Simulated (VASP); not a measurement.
# Band-edge properties of AsP (Fm-3m), part 3 of 3

Wanted: where the band edges of AsP lie, how heavy the carriers are and how strain moves the gap. The cell is generated by rule, not measured, and may not be a known phase.

VASP 6.6.1, plane waves and PAW; the level of theory is named at each step.

Still holding for the runs below: The k-mesh is coarse for a metal.

So far. Step 3 (Bands on a dense mesh): At -4.2 GPa the cell is away from the equilibrium volume of this level: left free, it would shrink. Step 5 (Orbitals for bands with HSE06): The run ends at a pressure of -3.58 GPa.

The structure was built from a prototype and need not be the compound's stable phase.

### 6. Bands with HSE06

This step: HSE06; plane waves and PAW (As, P); invented cell (VASP 6.6.1).

A quarter of screened exact exchange corrects much of the semilocal gap error; its cost forces a coarser mesh.

INCAR reads:

```
SYSTEM = AsP
PREC = Accurate
ENCUT = 400
EDIFF = 1E-06
NELM = 100
ISMEAR = 0
SIGMA = 0.02
LREAL = .FALSE.
ALGO = Normal
LHFCALC = .TRUE.
AEXX = 0.25
GGA = PE
HFSCREEN = 0.2
LASPH = .TRUE.
NBANDS = 11
PRECFOCK = Fast
LORBIT = 11
LWAVE = .FALSE.
LCHARG = .FALSE.
KPAR = 4
ISIF = 2
```

POSCAR reads:

```
AsP
1.0
    0.0000000000      2.6500000000      2.6500000000
    2.6500000000      0.0000000000      2.6500000000
    2.6500000000      2.6500000000      0.0000000000
As P
1 1
Direct
    0.0000000000      0.0000000000      0.0000000000
    0.5000000000      0.5000000000      0.5000000000
```

KPOINTS reads:

```
Automatic mesh
0
Gamma
6 6 6
0 0 0
```

KPOINTS_OPT reads:

```
Line mode
8
Line-mode
Reciprocal
  0.00000000   0.00000000   0.00000000 GAMMA
  0.50000000   0.00000000   0.50000000 X

  0.50000000   0.00000000   0.50000000 X
  0.50000000   0.25000000   0.75000000 W

  0.50000000   0.25000000   0.75000000 W
  0.37500000   0.37500000   0.75000000 K

  0.37500000   0.37500000   0.75000000 K
  0.00000000   0.00000000   0.00000000 GAMMA

  0.00000000   0.00000000   0.00000000 GAMMA
  0.50000000   0.50000000   0.50000000 L

  0.50000000   0.50000000   0.50000000 L
  0.62500000   0.25000000   0.62500000 U

  0.62500000   0.25000000   0.62500000 U
  0.50000000   0.25000000   0.75000000 W

  0.50000000   0.25000000   0.75000000 W
  0.50000000   0.50000000   0.50000000 L

  0.50000000   0.50000000   0.50000000 L
  0.37500000   0.37500000   0.75000000 K

  0.62500000   0.25000000   0.62500000 U
  0.50000000   0.00000000   0.50000000 X
```

The projector-augmented-wave data sets are As and P (PBE family, release 64).

The run starts from files that an earlier step left in the folder.

Launch:

```sh
> mpirun -np 4 vasp_std
```

Log:

```text
[banner, memory and clock lines left out]
running    4 mpi-ranks, on    1 nodes
 distrk:  each k-point on    1 cores,    4 groups
 distr:  one band on    1 cores,    1 groups

 POSCAR found type information on POSCAR AsP
 POSCAR found :  2 types and       2 ions
 LDA part: xc-table for (Slater+PW92), standard interpolation
 found WAVECAR, reading the header
 POSCAR, INCAR and KPOINTS ok, starting setup
 FFT: planning ... GRIDC
 FFT: planning ... GRID_SOFT
 FFT: planning ... GRID
 reading WAVECAR
 the WAVECAR file was read successfully
 initial charge from wavefunction
 entering main loop
       N       E                     dE             d eps       ncg     rms          rms(c)
DAV:   1    -0.114340571992E+02   -0.11434E+02   -0.42124E-01   352   0.454E+00    0.170E+00
DAV:   2    -0.114331773747E+02    0.87982E-03   -0.27953E-03   390   0.461E-01    0.108E+00
DAV:   3    -0.114315076610E+02    0.16697E-02   -0.10218E-03   403   0.177E-01    0.596E-01
DAV:   4    -0.114310346972E+02    0.47296E-03   -0.46511E-04   400   0.115E-01    0.318E-01
DAV:   5    -0.114309084994E+02    0.12620E-03   -0.13090E-04   382   0.616E-02    0.169E-01
DAV:   6    -0.114308754941E+02    0.33005E-04   -0.35427E-05   397   0.321E-02    0.894E-02
DAV:   7    -0.114308673708E+02    0.81233E-05   -0.92704E-06   388   0.166E-02    0.476E-02
DAV:   8    -0.114308652915E+02    0.20794E-05   -0.25165E-06   340   0.874E-03    0.254E-02
DAV:   9    -0.114308650803E+02    0.21115E-06   -0.63103E-07   191   0.447E-03
   1 F= -.11430865E+02 E0= -.11430579E+02  d E =-.571342E-03
 Start KPOINTS_OPT (optional k-point list driver)
k-point batch [1-16\80]
       N       E                     dE             ncg
DAV:   1     0.271660070672E+03   -0.38045E+04      352
DAV:   2    -0.116538265589E+03   -0.38820E+03      489
DAV:   3    -0.138409414366E+03   -0.21871E+02      431
DAV:   4    -0.138690205455E+03   -0.28079E+00      469
DAV:   5    -0.138693372541E+03   -0.31671E-02      448
DAV:   6    -0.138693404513E+03   -0.31972E-04      484
DAV:   7    -0.138693404974E+03   -0.46150E-06      441
[...]
k-point batch [65-80\80]
       N       E                     dE             ncg
DAV:   1     0.198593397773E+03   -0.51645E+04      352
DAV:   2    -0.142834151150E+03   -0.34143E+03      498
DAV:   3    -0.160917011705E+03   -0.18083E+02      439
DAV:   4    -0.161151211316E+03   -0.23420E+00      443
DAV:   5    -0.161153068513E+03   -0.18572E-02      423
DAV:   6    -0.161153079097E+03   -0.10584E-04      431
DAV:   7    -0.161153079172E+03   -0.75283E-07      412
```

It took 8.1 min on 4 MPI ranks of AMD EPYC 7R43, shared host; peak memory 0.92 GiB.

OUTCAR, selected parts (step 6):

```text
   k-points           NKPTS =     16   k-points in BZ     NKDIM =    216   number of bands    NBANDS=     11

   NELECT =      10.0000    total number of electrons

  exchange ACFDT corr.  =         0.00000000  see jH, gK, PRB 81, 115126

 E-fermi :   6.6094

 k-point     1 :       0.0000    0.0000    0.0000
  band No.  band energies     occupation
      1     -10.2970      2.00000
      2       1.8650      2.00000
      3       4.1593      2.00000
      4       4.1593      2.00000
      5       4.1593      2.00000
      6      11.2277      0.00000
      7      11.2277      0.00000
      8      11.2277      0.00000
      9      12.5688      0.00000
     10      12.5688      0.00000
    ...

  Total       -1.7444137     -1.7444137     -1.7444137      0.0000000     -0.0000000      0.0000000
  in kB      -75.0917905    -75.0917905    -75.0917905      0.0000000     -0.0000000      0.0000000
  external PRESSURE =     -75.0917905 kB  Pullay stress =       0.0000000 kB

 POSITION                                       TOTAL-FORCE (eV/Angst)
 -----------------------------------------------------------------------------------
      0.00000      0.00000      0.00000        -0.000000      0.000000     -0.000000
      2.65000      2.65000      2.65000         0.000000     -0.000000      0.000000
 -----------------------------------------------------------------------------------
    total drift:                                0.000000      0.000000      0.000000

  FREE ENERGIE OF THE ION-ELECTRON SYSTEM (eV)
  ---------------------------------------------------
  free  energy   TOTEN  =       -11.4308650803 eV

  energy  without entropy=      -11.4302937384  energy(sigma->0) =      -11.43057941

[... 7 parts as in an earlier step ...]

[... 9 further parts left out ...]
```

The PAW data sets were made with PBE, which is usual practice but a small mismatch for other functionals.

This step gave:

```yaml
scf_cycles: 9
free_energy_toten: -11.43 eV
energy_at_zero_smearing: -11.43 eV
fermi_energy: 6.609 eV
pressure: -7.509 GPa
```

Electronic bands along the path, in eV, zero at the Fermi level; # counts the bands kept:

| point | #1 | #2 | #3 | #4 | #5 | #6 | #7 | #8 |
| --- | --- | --- | --- | --- | --- | --- | --- | --- |
| Γ | -4.74 | -2.45 | -2.45 | -2.45 | 4.62 | 4.62 | 4.62 | 5.96 |
| 0.57 of the way | -8.29 | -4.37 | -4.37 | -4.11 | 3.34 | 4.38 | 5.86 | 5.86 |
| X | -9.27 | -8.23 | -5.20 | -5.20 | 2.43 | 7.05 | 7.05 | 9.25 |
| 0.57 of the way | -10.60 | -7.83 | -6.04 | -2.94 | 3.62 | 4.10 | 7.39 | 8.62 |
| W | -11.60 | -7.06 | -7.06 | -0.07 | 0.38 | 6.76 | 6.76 | 8.08 |
| 0.43 of the way | -11.45 | -7.43 | -6.19 | -1.62 | 1.92 | 5.59 | 7.09 | 7.98 |
| K | -11.38 | -7.62 | -4.45 | -3.76 | 3.90 | 4.87 | 5.41 | 8.28 |
| 0.43 of the way | -9.81 | -5.26 | -1.39 | -0.45 | -0.25 | 1.56 | 5.94 | 7.07 |
| Γ | -4.74 | -2.45 | -2.45 | -2.45 | 4.62 | 4.62 | 4.62 | 5.96 |
| 0.57 of the way | -9.34 | -2.21 | -2.21 | -0.39 | 1.07 | 1.07 | 2.37 | 7.58 |
| L | -12.79 | -1.27 | -1.27 | -1.03 | -1.03 | 0.54 | 0.73 | 11.54 |
| 0.43 of the way | -12.51 | -4.62 | -2.99 | -2.08 | 1.11 | 2.52 | 4.03 | 8.69 |
| U | -11.38 | -7.62 | -4.45 | -3.76 | 3.90 | 4.87 | 5.41 | 8.28 |
| 0.43 of the way | -11.41 | -7.51 | -5.76 | -2.23 | 2.52 | 5.33 | 6.58 | 8.14 |
| W | -11.60 | -7.06 | -7.06 | -0.07 | 0.38 | 6.76 | 6.76 | 8.08 |
| 0.43 of the way | -12.17 | -5.55 | -5.52 | -0.36 | 0.00 | 5.37 | 5.55 | 7.95 |
| L | -12.79 | -1.27 | -1.27 | -1.03 | -1.03 | 0.54 | 0.73 | 11.54 |
| 0.43 of the way | -12.51 | -4.62 | -2.99 | -2.08 | 1.11 | 2.52 | 4.03 | 8.69 |
| K | -11.38 | -7.62 | -4.45 | -3.76 | 3.90 | 4.87 | 5.41 | 8.28 |
| jump to U | -11.38 | -7.62 | -4.45 | -3.76 | 3.90 | 4.87 | 5.41 | 8.28 |
| 0.43 of the way | -10.16 | -8.03 | -4.95 | -4.59 | 3.34 | 5.58 | 6.35 | 8.90 |
| X | -9.27 | -8.23 | -5.20 | -5.20 | 2.43 | 7.05 | 7.05 | 9.25 |

Of the projections kept (As, P), the largest for each band there; the rest of the weight can lie on other orbitals:

| point | #1 | #2 | #3 | #4 | #5 | #6 | #7 | #8 |
| --- | --- | --- | --- | --- | --- | --- | --- | --- |
| Γ | As 0.51 | P 0.51 | P 0.51 | P 0.51 | As 0.58 | As 0.58 | As 0.58 | As 1.00 |
| X | P 0.54 | As 0.54 | As 0.52 | As 0.52 | As 1.00 | As 0.53 | As 0.53 | P 0.53 |
| W | P 0.93 | As 0.53 | As 0.53 | P 0.79 | As 0.84 | P 0.62 | P 0.62 | As 0.61 |
| K | P 0.67 | As 0.54 | As 0.52 | As 0.52 | As 0.56 | P 0.70 | As 0.75 | P 0.57 |
| Γ | As 0.51 | P 0.51 | P 0.51 | P 0.51 | As 0.58 | As 0.58 | As 0.58 | As 1.00 |
| L | P 0.86 | P 0.91 | P 0.91 | As 1.00 | As 1.00 | As 0.50 | As 0.53 | P 0.70 |

The electronic bands as a text plot (rows in eV, shown from -8.0 to 4.9 only):

```
    4.7 |***       *     *      ***           **             **
    4.1 |   ***     *    **     ** *        ** *     *    * * *
    3.6 |    **    **           **  *
    3.1 | *    *        *           **        *            * * *
    2.5 |   *   ***       **   *      *    ***  *     *   * *   *
    2.0 |              *       *     *     *               *
    1.4 |            *      **         *  *      *     * *
    0.9 |  *          *    *  *       * *** *           ***
    0.4 |  *                  *        *** *      ***   *
   -0.2 |                   **        **  *       *****  *
   -0.7 |            **     ** *     *  *            ***
   -1.3 | *                 ***     *    **      *      **
   -1.8 |   *          *   *   *** *   ** **             *
   -2.3 |*                      *******   ***   *      * ***
   -2.9 | *         *   * **    **          **            * *
   -3.4 |  *              *    *           *  *       *    * *
   -4.0 |   ***    *     *                   ***            ***
   -4.5 |*   **          *    *   *         *  *     *    *   *
   -5.0 |      ****     *   **                                 **
   -5.6 | *        *            ** *            *          *
   -6.1 |      *    *  *   *                        *
   -6.7 |  *         **             *        *   * *        *
   -7.2 |            ***  *    *              *  **          *
   -7.7 |   *   *   *   **           *         **             *
         Γ       X    W  K        Γ      L     U  W     L   K|U X
```

### 7. Results

| Item | Value |
| --- | --- |
| gap, PBE | none |
| gap with spin-orbit coupling | none |
| gap, HSE06 without spin-orbit coupling | none |

In words: At this level the bands overlap or touch. Masses were not obtained, since there is no gap at this level. The strain response was not obtained, since there is no gap at this level.

[Lines on the potential files, build, host, timing and source positions are cut from VASP's logs without a mark.]

[Logs are printed without paths, hosts, clocks, repeated set-up lines and the standing remarks that a program may print on its own settings, such as how far it seeks lower states.]

[Hosts, paths, dates, database ids (printed as entryN), source tags and the programs' standing remarks are cut or masked in the printed files.]

[In band tables of VASP the shares of atoms and orbitals are scaled to a sum of 1 inside the atoms' spheres.]
